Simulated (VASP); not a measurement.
A convergence study with VASP on WSi2 (MoSi2 type): one setting is varied, all else stays as given below, so the limit is that of these other settings.

```yaml
crystal:
  lattice:
    - [-1.60500, 1.60500, 3.91500]
    - [1.60500, -1.60500, 3.91500]
    - [1.60500, 1.60500, -3.91500]
  atoms:
    - { symbol: Si, position: [0.66500, 0.66500, 0.00000] }
    - { symbol: Si, position: [0.33500, 0.33500, 0.00000] }
    - { symbol: W, position: [0.00000, 0.00000, 0.00000] }
```

These are PBE GGA, VASP's PBE PAW potentials (set 64) (plane waves; VASP 6.6.1) values and carry that method's errors. The tightest run used: 550 eV cut-off, 23×23×23 Γ-centred mesh, tetrahedra with Blöchl corrections, potentials Si W_sv.

```
setting     E (eV/atom)  pressure (GPa)  largest force (eV/Å)  irreducible k-points
----------  -----------  --------------  --------------------  --------------------
4×4×4 mesh      -8.2453            4.22                 0.117                    13
5×5×5 mesh      -8.2594            4.08                 0.072                    18
6×6×6 mesh      -8.2674            3.97                 0.071                    30
7×7×7 mesh      -8.2686            3.97                 0.080                    40
8×8×8 mesh      -8.2687            3.97                 0.077                    59
```

### Question
These are the cheaper rows. Estimate the results at 23×23×23 mesh, and how far the last row shown lies from them.

### Answer

```
quantity              tightest run  last row shown is off by
--------------------  ------------  ------------------------
E (eV/atom)                -8.2686                    0.0000
pressure (GPa)                3.98                      0.00
largest force (eV/Å)         0.112                    -0.035
```

Left out are rungs that failed or repeat a setting and relaxations that didn't move; long series are thinned to 24 rows.

The compound is WSi2 in the MoSi2 type structure. The cell was not relaxed at this level, forces remain on its atoms.
